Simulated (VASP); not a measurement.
Data:

```yaml
crystal:
  lattice:
    - [1.59551, -2.76351, 0.00000]
    - [1.59551, 2.76351, 0.00000]
    - [0.00000, 0.00000, 5.09157]
  atoms:
    - { symbol: Mg, position: [0.33333, 0.66667, 0.25000] }
    - { symbol: Mg, position: [0.66667, 0.33333, 0.75000] }
```

Calculation: PBEsol GGA, VASP's PBE PAW potentials (set 64) (plane waves; VASP). Run with 480 eV cut-off, 18×18×10 Γ-centred mesh, first-order Methfessel-Paxton smearing of 0.10 eV, potentials Mg.

Each row applies one change to this cell, which was relaxed at other settings and keeps the small stress of the first row; at a fixed cut-off the stress holds a Pulay part, so it need not integrate to ΔE exactly. Stress is in GPa, positive when the cell is compressed.

| change | ΔE (meV/atom) | σxx | σyy | σzz | largest shear component, with its sign (GPa) | largest force (eV/Å) |
|---|---|---|---|---|---|---|
| none | 0.0 | -0.14 | -0.14 | 0.42 | 0.00 | 0.000 |
| uniaxial strain of +0.5 % along z | -0.2 | -0.28 | -0.28 | 0.11 | 0.00 | 0.000 |
| uniaxial strain of -0.5 % along z | 0.4 | -0.02 | -0.02 | 0.77 | 0.00 | 0.000 |
| uniaxial strain of +1.0 % along z | -0.2 | -0.40 | -0.40 | -0.20 | 0.00 | 0.000 |
| uniaxial strain of -1.0 % along z | 1.1 | 0.09 | 0.09 | 1.17 | 0.00 | 0.000 |
| uniaxial strain of +1.5 % along z | 0.1 | -0.49 | -0.49 | -0.54 | 0.00 | 0.000 |
| uniaxial strain of -1.5 % along z | 2.1 | 0.21 | 0.21 | 1.59 | 0.00 | 0.000 |
| uniaxial strain of +2.0 % along z | 0.6 | -0.57 | -0.57 | -0.90 | 0.00 | 0.000 |
| uniaxial strain of -2.0 % along z | (withheld) | (withheld) | (withheld) | (withheld) | (withheld) | (withheld) |
| uniaxial strain of +2.5 % along z | 1.4 | -0.66 | -0.66 | -1.23 | 0.00 | 0.000 |
| uniaxial strain of -2.5 % along z | 5.0 | 0.43 | 0.43 | 2.55 | 0.00 | 0.000 |
| uniaxial strain of +3.0 % along z | 2.3 | -0.76 | -0.76 | -1.52 | 0.00 | 0.000 |
| uniaxial strain of -3.0 % along z | (withheld) | (withheld) | (withheld) | (withheld) | (withheld) | (withheld) |

**Question.** Some entries are withheld; supply them.

**Answer.** 
- uniaxial strain of -3.0 % along z, ΔE (meV/atom): 7.0
- uniaxial strain of -3.0 % along z, σxx: 0.53
- uniaxial strain of -3.0 % along z, σyy: 0.53
- uniaxial strain of -3.0 % along z, σzz: 3.07
- uniaxial strain of -3.0 % along z, largest shear component, with its sign (GPa): 0.00
- uniaxial strain of -3.0 % along z, largest force (eV/Å): 0.000
- uniaxial strain of -2.0 % along z, ΔE (meV/atom): 3.4
- uniaxial strain of -2.0 % along z, σxx: 0.33
- uniaxial strain of -2.0 % along z, σyy: 0.33
- uniaxial strain of -2.0 % along z, σzz: 2.04
- uniaxial strain of -2.0 % along z, largest shear component, with its sign (GPa): 0.00
- uniaxial strain of -2.0 % along z, largest force (eV/Å): 0.000

Failed runs are left out, and for metals the shear rows, which the mesh's noise covers.

The compound is Mg in the hcp structure.
